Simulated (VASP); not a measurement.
A convergence study with VASP on SiO$_{2}$ (rutile): a few settings are varied, all else stays as given below, so the limit is that of these other settings.

```yaml
crystal:
  lattice:
    - [4.18000, 0.00000, 0.00000]
    - [0.00000, 4.18000, 0.00000]
    - [0.00000, 0.00000, 2.67000]
  atoms:
    - { symbol: Si, position: [0.00000, 0.00000, 0.00000] }
    - { symbol: Si, position: [0.50000, 0.50000, 0.50000] }
    - { symbol: O, position: [0.30600, 0.30600, 0.00000] }
    - { symbol: O, position: [0.80600, 0.19400, 0.50000] }
    - { symbol: O, position: [0.19400, 0.80600, 0.50000] }
    - { symbol: O, position: [0.69400, 0.69400, 0.00000] }
```

Calculation: LDA (Ceperley-Alder, Perdew-Zunger), VASP's LDA PAW potentials (set 64) (plane waves; VASP). The last row used: 700 eV cut-off, 10×10×15 Γ-centred mesh, second-order Methfessel-Paxton smearing of 0.40 eV, potentials Si O.

Gaps are read on the run's mesh, which can miss a band edge.

| setting | E (eV/atom) | pressure (GPa) | gap on the mesh (eV) | irreducible k-points |
|---|---|---|---|---|
| ISMEAR = -1, SIGMA = 0.01, 3×3×4 mesh | -8.6644 | -4.06 | 5.569 | 9 |
| ISMEAR = -1, SIGMA = 0.1, 3×3×4 mesh | -8.6644 | -4.06 | 5.569 | 9 |
| ISMEAR = 0, SIGMA = 0.01, 3×3×4 mesh | -8.6644 | -4.06 | 5.569 | 9 |
| ISMEAR = 0, SIGMA = 0.2, 3×3×4 mesh | -8.6644 | -4.06 | 5.569 | 9 |
| ISMEAR = 1, SIGMA = 0.05, 3×3×4 mesh | -8.6644 | -4.06 | 5.569 | 9 |
| ISMEAR = 1, SIGMA = 0.2, 3×3×4 mesh | -8.6643 | -4.06 | 5.569 | 9 |
| ISMEAR = 2, SIGMA = 0.05, 3×3×4 mesh | -8.6644 | -4.06 | 5.569 | 9 |
| ISMEAR = 2, SIGMA = 0.2, 3×3×4 mesh | -8.6643 | -4.06 | 5.569 | 9 |
| ISMEAR = -1, SIGMA = 0.01, 6×6×9 mesh | -8.6669 | -4.06 | 5.571 | 50 |
| ISMEAR = -1, SIGMA = 0.2, 6×6×9 mesh | -8.6669 | -4.06 | 5.571 | 50 |
| ISMEAR = 0, SIGMA = 0.01, 6×6×9 mesh | -8.6669 | -4.06 | 5.571 | 50 |
| ISMEAR = 0, SIGMA = 0.4, 6×6×9 mesh | -8.6669 | -4.06 | 5.571 | 50 |
| ISMEAR = 1, SIGMA = 0.05, 6×6×9 mesh | -8.6669 | -4.06 | 5.571 | 50 |
| ISMEAR = 1, SIGMA = 0.4, 6×6×9 mesh | -8.6669 | -4.07 | 5.572 | 50 |
| ISMEAR = 2, SIGMA = 0.05, 6×6×9 mesh | -8.6669 | -4.06 | 5.571 | 50 |
| ISMEAR = 2, SIGMA = 0.4, 6×6×9 mesh | -8.6669 | -4.06 | 5.571 | 50 |
| ISMEAR = -1, SIGMA = 0.05, 10×10×15 mesh | -8.6669 | -4.06 | 5.571 | 168 |
| ISMEAR = -1, SIGMA = 0.2, 10×10×15 mesh | -8.6669 | -4.06 | 5.571 | 168 |
| ISMEAR = 0, SIGMA = 0.1, 10×10×15 mesh | -8.6669 | -4.06 | 5.571 | 168 |
| ISMEAR = 0, SIGMA = 0.4, 10×10×15 mesh | -8.6669 | -4.06 | 5.571 | 168 |
| ISMEAR = 1, SIGMA = 0.1, 10×10×15 mesh | -8.6669 | -4.06 | 5.571 | 168 |
| ISMEAR = 1, SIGMA = 0.4, 10×10×15 mesh | -8.6670 | -4.07 | 5.572 | 168 |
| ISMEAR = 2, SIGMA = 0.1, 10×10×15 mesh | -8.6669 | -4.06 | 5.571 | 168 |
| ISMEAR = 2, SIGMA = 0.4, 10×10×15 mesh | -8.6669 | -4.06 | 5.571 | 168 |

 

Left out are rungs that failed or repeat a setting and relaxations that didn't move; long series are thinned to 24 rows.

The compound is SiO2 in the rutile structure, stishovite, a high-pressure form. The cell was not relaxed at this level.
